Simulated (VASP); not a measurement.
Computed with LDA (Ceperley-Alder, Perdew-Zunger), VASP's LDA PAW potentials (set 64) (plane waves; VASP).

VASP ran on this input.

**KPOINTS**
```
Automatic mesh
0
Gamma
7 7 9
0 0 0
```

POSCAR:
```
PbO2
1
    4.6114162113    -0.0000000000     0.0000000000
   -0.0000000000     4.6114162113     0.0000000000
    0.0000000000     0.0000000000     3.3666082882
Pb O
2 4
Direct
  0.0000000000   0.0000000000   0.0000000000
  0.5000000000   0.5000000000   0.5000000000
  0.3082024796   0.3082024796   0.0000000000
  0.8082024796   0.1917975204   0.5000000000
  0.1917975204   0.8082024796   0.5000000000
  0.6917975204   0.6917975204   0.0000000000
```

### INCAR
```
ALGO = Normal
EDIFF = 1E-6
EDIFFG = -0.02
ENCUT = 620
IBRION = 2
ISIF = 3
ISMEAR = 1
LASPH = .True.
LCHARG = .False.
LMAXMIX = 4
LREAL = .False.
LWAVE = .False.
NELM = 100
NSW = 40
PREC = Accurate
PSTRESS = 300
SIGMA = 0.1
SYSTEM = PbO2
```

POTCAR, in this order: Pb_d O (LDA.64 set). Program: vasp_std.

Output

OUTCAR:
```
 ion  position               nearest neighbor table
   1  0.000  0.000  0.000-   3 2.01   6 2.01   5 2.10   4 2.10   4 2.10   5 2.10   2 3.67   2 3.67
                             2 3.67   2 3.67   2 3.67   2 3.67   2 3.67   2 3.67
   2  0.500  0.500  0.500-   4 2.01   5 2.01   3 2.10   6 2.10   3 2.10   6 2.10   1 3.67   1 3.67
                             1 3.67   1 3.67   1 3.67   1 3.67   1 3.67   1 3.67
   3  0.308  0.308  0.000-   1 2.01   2 2.10   2 2.10
   4  0.808  0.192  0.500-   2 2.01   1 2.10   1 2.10
   5  0.192  0.808  0.500-   2 2.01   1 2.10   1 2.10
   6  0.692  0.692  0.000-   1 2.01   2 2.10   2 2.10
  LATTYP: Found a simple tetragonal cell.
 ALAT       =     4.6114162113
 C/A-ratio  =     0.7300595162
 Subroutine PRICEL returns:
 Original cell was already a primitive cell.
 Subroutine GETGRP returns: Found 16 space group operations
The static configuration has the point symmetry D_2h.
 The point group associated with its full space group is D_4h.
The dynamic configuration has the point symmetry D_2h.
 Subroutine INISYM returns: Found 16 space group operations
 Subroutine IBZKPT returns following result:
 Found     50 irreducible k-points:

 Following reciprocal coordinates:
            Coordinates               Weight
  0.000000  0.000000  0.000000      1.000000
  0.142857  0.000000  0.000000      4.000000
  0.285714  0.000000  0.000000      4.000000
  0.428571  0.000000  0.000000      4.000000
  0.142857  0.142857  0.000000      4.000000
  0.285714  0.142857  0.000000      8.000000
  0.428571  0.142857  0.000000      8.000000
  0.285714  0.285714  0.000000      4.000000
  0.428571  0.285714  0.000000      8.000000
  0.428571  0.428571  0.000000      4.000000
  0.000000  0.000000  0.111111      2.000000
  0.142857  0.000000  0.111111      8.000000
  0.285714  0.000000  0.111111      8.000000
  0.428571  0.000000  0.111111      8.000000
  0.142857  0.142857  0.111111      8.000000
  0.285714  0.142857  0.111111     16.000000
...
```

### OSZICAR
```
       N       E                     dE             d eps       ncg     rms          rms(c)
DAV:   1     0.754552864862E+03    0.75455E+03   -0.29662E+04  3100   0.242E+03
DAV:   2     0.629410586879E+02   -0.69161E+03   -0.66701E+03  3394   0.620E+02
DAV:   3    -0.376989258075E+02   -0.10064E+03   -0.98325E+02  3964   0.251E+02
DAV:   4    -0.418549050933E+02   -0.41560E+01   -0.41397E+01  3717   0.537E+01
DAV:   5    -0.420250512212E+02   -0.17015E+00   -0.17005E+00  4090   0.104E+01    0.145E+01
DAV:   6    -0.357905448443E+02    0.62345E+01   -0.24416E+01  4802   0.646E+01    0.397E+00
DAV:   7    -0.358215105382E+02   -0.30966E-01   -0.19607E+00  3296   0.101E+01    0.264E+00
DAV:   8    -0.357617012956E+02    0.59809E-01   -0.46219E-01  4857   0.881E+00    0.113E+00
DAV:   9    -0.357333551380E+02    0.28346E-01   -0.10989E-01  4901   0.505E+00    0.150E-01
DAV:  10    -0.357338990013E+02   -0.54386E-03   -0.91517E-03  4677   0.867E-01    0.598E-02
DAV:  11    -0.357339017133E+02   -0.27120E-05   -0.23495E-04  3890   0.137E-01    0.199E-02
DAV:  12    -0.357338970031E+02    0.47102E-05   -0.16271E-05  4606   0.842E-02    0.110E-02
DAV:  13    -0.357338955653E+02    0.14378E-05   -0.82450E-06  4237   0.369E-02    0.174E-03
DAV:  14    -0.357338956926E+02   -0.12726E-06   -0.14838E-06  2463   0.872E-03
   1 F= -.22328739E+02 E0= -.22328855E+02  d E =-.223287E+02
```

### OUTCAR
```
------------------------ aborting loop because EDIFF is reached ----------------------------------------
  FORCE on cell =-STRESS in cart. coord.  units (eV):
  Direction    XX          YY          ZZ          XY          YZ          ZX
  --------------------------------------------------------------------------------------
  Total       13.3799857     13.3799857     13.4307837     -0.0000000      0.0000000      0.0000000
  in kB      299.4366793    299.4366793    300.5735122     -0.0000000      0.0000000      0.0000000
  external PRESSURE =      -0.1843764 kB  Pullay stress =     300.0000000 kB
  volume of cell :       71.59
      direct lattice vectors                 reciprocal lattice vectors
     4.611416211  0.000000000  0.000000000     0.216853122  0.000000000  0.000000000
     0.000000000  4.611416211  0.000000000     0.000000000  0.216853122  0.000000000
     0.000000000  0.000000000  3.366608288     0.000000000  0.000000000  0.297034854
 POSITION                                       TOTAL-FORCE (eV/Angst)
 -----------------------------------------------------------------------------------
      0.00000      0.00000      0.00000        -0.000000      0.000000     -0.000000
      2.30571      2.30571      1.68330        -0.000000      0.000000     -0.000000
      1.42125      1.42125      0.00000        -0.007592     -0.007592      0.000000
      3.72696      0.88446      1.68330        -0.007592      0.007592     -0.000000
      0.88446      3.72696      1.68330         0.007592     -0.007592     -0.000000
      3.19017      3.19017      0.00000         0.007592      0.007592     -0.000000
 -----------------------------------------------------------------------------------
    total drift:                                0.000000     -0.000000     -0.000000
  FREE ENERGIE OF THE ION-ELECTRON SYSTEM (eV)
  ---------------------------------------------------
  free  energy   TOTEN  =       -35.7338956926 eV

  energy  without entropy=      -35.7342458158  energy(sigma->0) =      -35.73401240
  enthalpy is  TOTEN    =       -22.3287386989 eV   P V=       13.4051569937

 reached required accuracy - stopping structural energy minimisation
```
(Selected blocks of OUTCAR.)

File OUTCAR:
```
 val. band max:        6.1794830717   @ k =   0.4286   0.0000   0.4444

 cond. band min:       6.8453911011   @ k =   0.1429   0.0000   0.0000


 Fermi energy:         6.2179267504

 k-point     1 :       0.0000    0.0000    0.0000
  band No.  band energies     occupation
      1     -13.3068      2.00000
      2     -12.9378      2.00000
      3     -10.6897      2.00000
      4     -10.6897      2.00000
      5      -9.7854      2.00000
      6      -9.4006      2.00000
      7      -9.3349      2.00000
      8      -9.3349      2.00000
      9      -9.0866      2.00000
     10      -8.7647      2.00000
     11      -8.7611      2.00000
     12      -8.7333      2.00000
     13      -8.7333      2.00000
     14      -5.8745      2.00000
     15      -2.3824      2.00000
     16       1.5745      2.00000
     17       2.2645      2.00000
     18       2.2645      2.00000
     19       3.3850      2.00000
     20       3.8502      2.00000
     21       5.1736      2.00000
     22       5.1736      2.00000
     23       5.4589      2.00000
     24       5.4589      2.00000
     25       5.4614      2.00000
     26       5.9278      2.00032
     27       5.9333      2.00043
     28      11.1490      0.00000
     29      11.9134      0.00000
     30      11.9134      0.00000
     31      16.1595      0.00000

 k-point     2 :       0.1429    0.0000    0.0000
  band No.  band energies     occupation
      1     -13.2240      2.00000
      2     -12.8892      2.00000
      3     -11.0384      2.00000
      4     -10.9145      2.00000
      5      -9.3999      2.00000
      6      -9.3277      2.00000
      7      -9.3268      2.00000
      8      -9.3077      2.00000
      9      -9.0639      2.00000
     10      -8.7738      2.00000
     11      -8.7446      2.00000
     12      -8.7433      2.00000
     13      -8.7192      2.00000
     14      -5.9499      2.00000
     15      -2.3076      2.00000
     16       1.6847      2.00000
     17       1.8475      2.00000
...
```

Unless said otherwise, spin-orbit coupling is left out, though it shifts the bands of the heavy elements here.

The compound is PbO2 in the rutile structure. It was relaxed first under an external pressure of 30 GPa. Symmetry holds it in the rutile structure, whereas real PbO2 turns to denser phases under such pressure. The run is metallic: band 27 is filled at Γ, below the highest levels of band 26 elsewhere, so the difference between the printed "val. band max" and "cond. band min" is not a band gap.
